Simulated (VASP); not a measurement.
These are G0W0 on PBE orbitals, VASP's PBE PAW potentials (set 64) (plane waves; VASP) values and carry that method's errors.

Input for VASP

### INCAR
```
ALGO  =  EVGW0
ENCUT  =  500
ENCUTGW  =  170
GGA  =  PE
ISMEAR  =  0
LASPH  =  .True.
LCHARG  =  .False.
LREAL  =  .False.
LSPECTRALGW  =  .True.
LWAVE  =  .False.
NBANDS  =  88
NBANDSGW  =  16
NELMGW  =  1
NOMEGA  =  64
PREC  =  Normal
SIGMA  =  0.01
SYSTEM  =  MgS
```

POSCAR:
```
MgS
1
    0.0000000000     2.8331200000     2.8331200000
    2.8331200000     0.0000000000     2.8331200000
    2.8331200000     2.8331200000     0.0000000000
Mg S
1 1
Direct
  0.0000000000   0.0000000000   0.0000000000
  0.7500000000   0.7500000000   0.7500000000
```

**KPOINTS**
```
Automatic mesh
0
Gamma
4 4 4
0 0 0
```

POTCAR, in this order: Mg_sv_GW S_GW (PBE.64 set). Program: vasp_std. Read from the step before: WAVECAR, WAVEDER.

Output

OSZICAR:
```
energies w=
    0.000    0.000    1.454    0.000    2.904    0.000    4.350    0.000
    5.787    0.000    7.214    0.000    8.629    0.000   10.030    0.000
   11.415    0.000   12.785    0.000   14.137    0.000   15.473    0.000
   16.791    0.000   18.093    0.000   19.379    0.000   20.650    0.000
   21.907    0.000   23.151    0.000   24.385    0.000   25.608    0.000
   26.825    0.000   28.035    0.000   29.241    0.000   30.446    0.000
   31.651    0.000   32.859    0.000   34.073    0.000   35.294    0.000
   36.526    0.000   37.771    0.000   39.033    0.000   40.315    0.000
   41.620    0.000   42.952    0.000   44.315    0.000   45.714    0.000
   47.154    0.000   48.640    0.000   50.178    0.000   51.775    0.000
   53.438    0.000   55.175    0.000   56.997    0.000   58.914    0.000
   60.938    0.000   63.083    0.000   65.367    0.000   67.807    0.000
   70.427    0.000   73.252    0.000   76.315    0.000   79.651    0.000
   83.307    0.000   87.337    0.000   91.809    0.000   96.806    0.000
  102.434    0.000  108.827    0.000  116.159    0.000  124.658    0.000
  134.633    0.000  146.506    0.000  160.876    0.000  178.618    0.000
NQ=   1    0.0000    0.0000    0.0000,
 performed        104000 updates of chi_q(r,r)
NQ=   2    0.2500    0.0000    0.0000,
 performed        287000 updates of chi_q(r,r)
NQ=   3    0.5000    0.0000    0.0000,
 performed        447000 updates of chi_q(r,r)
NQ=   4    0.2500    0.2500    0.0000,
 performed        630000 updates of chi_q(r,r)
NQ=   5    0.5000    0.2500    0.0000,
 performed        875000 updates of chi_q(r,r)
NQ=   6   -0.2500    0.2500    0.0000,
 performed       1097000 updates of chi_q(r,r)
NQ=   7    0.5000    0.5000    0.0000,
 performed       1240000 updates of chi_q(r,r)
NQ=   8   -0.2500    0.5000    0.2500,
 performed       1417000 updates of chi_q(r,r)
 resolving degeneracies of screened two electron integrals
```

OUTCAR:
```


 k-point   1 :       0.0000    0.0000    0.0000
  band No.  KS-energies  QP-energies   sigma(KS)   V_xc(KS)     V^pw_x(r,r')   Z            occupation Imag(sigma)

      1     -72.4643     -83.3857     -48.3528     -33.7298     -56.4831       0.7469       2.0000       0.7600
      2     -39.2249     -45.5470     -41.4512     -33.1017     -48.6060       0.7572       2.0000       0.4561
      3     -39.2249     -45.5470     -41.4512     -33.1017     -48.6060       0.7572       2.0000       0.4561
      4     -39.2249     -45.5470     -41.4512     -33.1017     -48.6060       0.7572       2.0000       0.4561
      5      -9.9470     -11.0140     -14.5087     -12.9955     -21.0628       0.7051       2.0000       1.7929
      6       1.3127       0.2201     -14.4388     -13.0158     -16.2915       0.7679       2.0000       0.2540
      7       1.3127       0.2201     -14.4388     -13.0158     -16.2915       0.7679       2.0000       0.2540
      8       1.3127       0.2201     -14.4388     -13.0158     -16.2915       0.7679       2.0000       0.2540
      9       4.7560       5.2895      -8.2547      -8.9137      -4.9301       0.8096       0.0000      -0.2256
     10       9.2352      10.1929      -8.6404      -9.8461      -4.8533       0.7944       0.0000      -0.2992
     11       9.2352      10.1929      -8.6404      -9.8461      -4.8533       0.7944       0.0000      -0.2992
     12       9.2352      10.1929      -8.6404      -9.8461      -4.8533       0.7944       0.0000      -0.2992
     13      12.0682      13.1298      -8.2982      -9.6485      -4.1002       0.7861       0.0000      -0.4017
     14      12.0682      13.1298      -8.2982      -9.6485      -4.1002       0.7861       0.0000      -0.4017
     15      15.0280      15.5694      -7.3268      -8.0073      -2.6823       0.7955       0.0000      -0.6530
     16      15.2278      15.7493      -6.5415      -7.1869      -1.8919       0.8079       0.0000      -0.8002

 k-point   2 :       0.2500    0.0000    0.0000
  band No.  KS-energies  QP-energies   sigma(KS)   V_xc(KS)     V^pw_x(r,r')   Z            occupation Imag(sigma)

      1     -72.4661     -83.2595     -48.3535     -33.7312     -56.4843       0.7381       2.0000       0.7601
      2     -39.2255     -45.5356     -41.4510     -33.1003     -48.6054       0.7556       2.0000       0.4565
      3     -39.2255     -45.5356     -41.4510     -33.1003     -48.6054       0.7556       2.0000       0.4565
      4     -39.2255     -45.5356     -41.4510     -33.1003     -48.6054       0.7556       2.0000       0.4565
      5      -9.6331     -10.6604     -14.7086     -13.2478     -21.1889       0.7032       2.0000       1.7091
      6      -0.5331      -1.7903     -13.1876     -11.5325     -15.3450       0.7596       2.0000       0.3309
      7       1.1406       0.0277     -14.3771     -12.9273     -16.2673       0.7677       2.0000       0.2600
      8       1.1406       0.0277     -14.3771     -12.9273     -16.2673       0.7677       2.0000       0.2600
      9       6.2695       6.9179      -8.6320      -9.4417      -5.1693       0.8007       0.0000      -0.2473
     10       9.0811       9.9153      -8.8207      -9.8765      -4.9647       0.7901       0.0000      -0.3261
     11       9.4476      10.3572      -8.3536      -9.5023      -4.5180       0.7918       0.0000      -0.3136
     12       9.4476      10.3572      -8.3536      -9.5023      -4.5180       0.7918       0.0000      -0.3136
     13      11.6822      12.6273      -8.1162      -9.3164      -3.9340       0.7874       0.0000      -0.4100
     14      11.6822      12.6273      -8.1162      -9.3164      -3.9340       0.7874       0.0000      -0.4100
     15      13.5511      13.9639      -6.4619      -6.9789      -1.9835       0.7986       0.0000      -0.6163
     16      17.8117      18.6613      -8.1084      -9.1699      -3.1425       0.8003       0.0000      -0.8874

 k-point   3 :       0.5000    0.0000    0.0000
  band No.  KS-energies  QP-energies   sigma(KS)   V_xc(KS)     V^pw_x(r,r')   Z            occupation Imag(sigma)

      1     -72.4663     -83.1434     -48.3535     -33.7314     -56.4844       0.7302       2.0000       0.7601
      2     -39.2274     -45.3859     -41.4494     -33.0942     -48.6015       0.7371       2.0000       0.4581
      3     -39.2253     -45.5463     -41.4514     -33.1009     -48.6060       0.7570       2.0000       0.4564
      4     -39.2253     -45.5463     -41.4514     -33.1009     -48.6060       0.7570       2.0000       0.4564
      5      -9.2657     -10.2433     -14.9912     -13.5979     -21.3888       0.7016       2.0000       1.6112
      6      -1.8051      -3.2129     -12.7093     -10.8385     -15.2831       0.7525       2.0000       0.4321
      7       0.9884      -0.1425     -14.3432     -12.8658     -16.2781       0.7655       2.0000       0.2666
      8       0.9884      -0.1425     -14.3432     -12.8658     -16.2781       0.7655       2.0000       0.2666
      9       6.4129       7.1249      -8.2892      -9.1736      -4.8349       0.8051       0.0000      -0.2404
     10       8.9255       9.7593      -7.9270      -8.9714      -4.2036       0.7983       0.0000      -0.2964
     11       8.9255       9.7593      -7.9270      -8.9714      -4.2036       0.7983       0.0000      -0.2964
     12       9.9030      10.4779      -8.0574      -8.7973      -3.8613       0.7769       0.0000      -0.4390
     13      14.1816      14.7636      -7.5789      -8.3160      -2.9113       0.7897       0.0000      -0.6411
     14      14.3443      15.5904      -9.1439     -10.7393      -4.4933       0.7810       0.0000      -0.5722
     15      14.3443      15.5904      -9.1439     -10.7393      -4.4933       0.7810       0.0000      -0.5722
     16      15.9379      16.6825      -7.9169      -8.8605      -2.8728       0.7891       0.0000      -0.8424

 k-point   4 :       0.2500    0.2500    0.0000
  band No.  KS-energies  QP-energies   sigma(KS)   V_xc(KS)     V^pw_x(r,r')   Z            occupation Imag(sigma)

      1     -72.4665     -83.1198     -48.3536     -33.7315     -56.4846       0.7286       2.0000       0.7601
      2     -39.2257     -45.5089     -41.4509     -33.0997     -48.6051       0.7524       2.0000       0.4567
      3     -39.2257     -45.5089     -41.4509     -33.0997     -48.6051       0.7524       2.0000       0.4567
      4     -39.2257     -45.5089     -41.4509     -33.0997     -48.6051       0.7524       2.0000       0.4567
      5      -9.5299     -10.5451     -14.7743     -13.3305     -21.2302       0.7032       2.0000       1.6820
      6      -0.4278      -1.6622     -13.2963     -11.6748     -15.4144       0.7613       2.0000       0.3236
      7       0.7490      -0.4096     -14.1151     -12.5992     -16.0842       0.7643       2.0000       0.2753
      8       0.7490      -0.4096     -14.1151     -12.5992     -16.0842       0.7643       2.0000       0.2753
      9       6.4660       7.0309      -8.1362      -8.8420      -4.7114       0.8004       0.0000      -0.2547
     10       7.8083       8.6743      -8.4985      -9.5808      -4.9007       0.8002       0.0000      -0.2624
     11       9.7028      10.4455      -7.9698      -8.9068      -4.0357       0.7927       0.0000      -0.3422
     12      10.7576      11.7424      -8.9098     -10.1679      -4.7769       0.7827       0.0000      -0.3825
     13      10.7576      11.7424      -8.9098     -10.1679      -4.7769       0.7827       0.0000      -0.3825
     14      13.0871      14.1833      -8.4511      -9.8456      -4.0623       0.7860       0.0000      -0.4744
     15      16.7399      17.4620      -7.2499      -8.1490      -2.3407       0.8031       0.0000      -0.8881
     16      16.7399      17.4620      -7.2499      -8.1490      -2.3407       0.8031       0.0000      -0.8881

 k-point   5 :       0.5000    0.2500    0.0000
  band No.  KS-energies  QP-energies   sigma(KS)   V_xc(KS)     V^pw_x(r,r')   Z            occupation Imag(sigma)

      1     -72.4661     -83.3512     -48.3535     -33.7313     -56.4843       0.7444       2.0000       0.7601
      2     -39.2262     -45.4719     -41.4505     -33.0980     -48.6042       0.7478       2.0000       0.4571
      3     -39.2262     -45.4719     -41.4505     -33.0980     -48.6042       0.7478       2.0000       0.4571
      4     -39.2262     -45.4719     -41.4505     -33.0980     -48.6042       0.7478       2.0000       0.4571
      5      -9.1618     -10.1337     -15.0585     -13.6814     -21.4307       0.7057       2.0000       1.5834
      6      -1.3247      -2.6791     -12.9846     -11.1947     -15.4125       0.7567       2.0000       0.3918
      7       0.0037      -1.2254     -13.5663     -11.9555     -15.6530       0.7631       2.0000       0.3064
      8       0.6075      -0.5692     -14.0890     -12.5485     -16.1005       0.7639       2.0000       0.2821
      9       6.5165       7.0839      -7.4316      -8.1370      -4.0175       0.8043       0.0000      -0.2517
     10       8.2764       9.0987      -8.7511      -9.7882      -5.0831       0.7929       0.0000      -0.2856
     11       9.8006      10.6721      -8.8189      -9.9277      -4.8205       0.7860       0.0000      -0.3483
     12      10.5829      11.4776      -8.2952      -9.4317      -4.2271       0.7872       0.0000      -0.3758
     13      12.9267      13.6965      -8.3222      -9.3120      -3.6433       0.7777       0.0000      -0.5976
     14      14.5300      15.7621      -9.2170     -10.8000      -4.4952       0.7783       0.0000      -0.6019
     15      15.7303      16.9912      -9.4576     -11.0671      -4.4783       0.7834       0.0000      -0.7340
     16      16.2963      17.1987      -8.2912      -9.4404      -3.2133       0.7852       0.0000      -0.8475

 k-point   6 :      -0.2500    0.2500    0.0000
  band No.  KS-energies  QP-energies   sigma(KS)   V_xc(KS)     V^pw_x(r,r')   Z            occupation Imag(sigma)

      1     -72.4662     -83.2006     -48.3535     -33.7313     -56.4844       0.7341       2.0000       0.7601
      2     -39.2260     -45.5004     -41.4507     -33.0986     -48.6045       0.7512       2.0000       0.4570
      3     -39.2260     -45.5004     -41.4507     -33.0986     -48.6045       0.7512       2.0000       0.4570
      4     -39.2260     -45.5004     -41.4507     -33.0986     -48.6045       0.7512       2.0000       0.4570
      5      -9.2835     -10.2645     -14.9639     -13.5643     -21.3635       0.7009       2.0000       1.6158
...
```
(Selected blocks of OUTCAR.)

The mesh is coarse and the basis finite, so the quasiparticle values are not converged.

The structure comes from a computed database's MgS entry (F-43m); how it stands against other phases isn't given here. The cell was not relaxed at this level. The k-mesh is coarse (spacing up to 0.48 per Å, 2π included), so the numbers may not be converged in it.
